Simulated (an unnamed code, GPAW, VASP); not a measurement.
# Code comparison for Te2Mo (P6_3/mmc, 6 atoms in the cell)

Self-consistent single point.

```yaml
crystal:
  lattice:
    - [3.50111, 0.00000, 0.00000]
    - [-1.75056, 3.03205, 0.00000]
    - [0.00000, 0.00000, 14.38265]
  atoms:
    - { symbol: Te, position: [0.33333, 0.66667, 0.62782] }
    - { symbol: Te, position: [0.66667, 0.33333, 0.37218] }
    - { symbol: Te, position: [0.66667, 0.33333, 0.12782] }
    - { symbol: Te, position: [0.33333, 0.66667, 0.87218] }
    - { symbol: Mo, position: [0.33333, 0.66667, 0.25000] }
    - { symbol: Mo, position: [0.66667, 0.33333, 0.75000] }
```

Shared settings, as the unnamed code writes them: kpoints.mp_grid.grid = 7 7 2; scf.occupations.method = fixed. Potentials and cutoffs stand in the table.

```
code                                           model  pressure (GPa)  largest force (eV/Å)  cutoff
------  --------------------------------------------  --------------  --------------------  ------
VASP         PBE, VASP's PBE PAW potentials (set 64)            6.34                 1.045  300 eV
GPAW    PBE, GPAW PAW datasets PBE (gpaw-data 1.0.1)            5.70                 0.930  550 eV
unnamed                               PBE, PAW files            6.37                 1.019  420 eV
```

On the unnamed code's run: spin-orbit coupling is off. Spin polarisation is off.

The spread over the programs that give each value: pressure within 0.67 GPa; largest force within 0.115 eV/Å.

The unnamed code's pressure is given at a fixed set of plane waves, as the other plane-wave codes print theirs; with its correction for the finite basis it is 6.41 GPa. In the force vectors, GPAW lies more than 0.08 eV/Å from the median of the plane-wave programs.

This mesh misses zone-boundary points where a band edge of such crystals can lie, so no gaps are given.

On the base mesh (6 6 2) the same programs gave: GPAW pressure 5.70 GPa; the unnamed code pressure 6.37 GPa; VASP pressure 6.33 GPa.

VASP's run is marked for a possible Pulay error in its stress at this cutoff; no cutoff test was made.

VASP ran the fixed occupations as a Gaussian smearing of 0.01 eV.

The starting cell comes from a database of computed structures (which also holds hypothetical and non-ambient phases and stackings), without a prior relaxation at this level. Its lattice was rescaled by a random factor within 2.5 % of one.

Left out of this page: CP2K (on another mesh); Elk, FLEUR and SIESTA (not drawn, or without a comparable value).

Keys are those of the unnamed code.
